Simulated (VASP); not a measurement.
Consider the following.

```
HgS
1.0
    0.00000     2.99232     2.99232
    2.99232     0.00000     2.99232
    2.99232     2.99232     0.00000
Hg S
1 1
Cartesian
  0.00000   0.00000   0.00000
  1.49616   1.49616   1.49616
```

The numbers are results of PBE GGA with D4 dispersion, VASP's PBE PAW potentials (set 64) (plane waves; VASP), not measurements. Settings: 520 eV cut-off, 11×11×11 Γ-centred mesh, first-order Methfessel-Paxton smearing of 0.10 eV, potentials Hg S.

Question: Give the stress tensor in GPa (positive for a compressed cell).

Answer: 
```
-1.59   0.00   0.00
 0.00  -1.59   0.00
 0.00   0.00  -1.59
```
The pressure is its mean diagonal, -1.59 GPa.

The compound is HgS in the zinc blende structure, metacinnabar; cinnabar is the stable form. This cell is one point of a volume scan, at 1.03 of the reference volume.
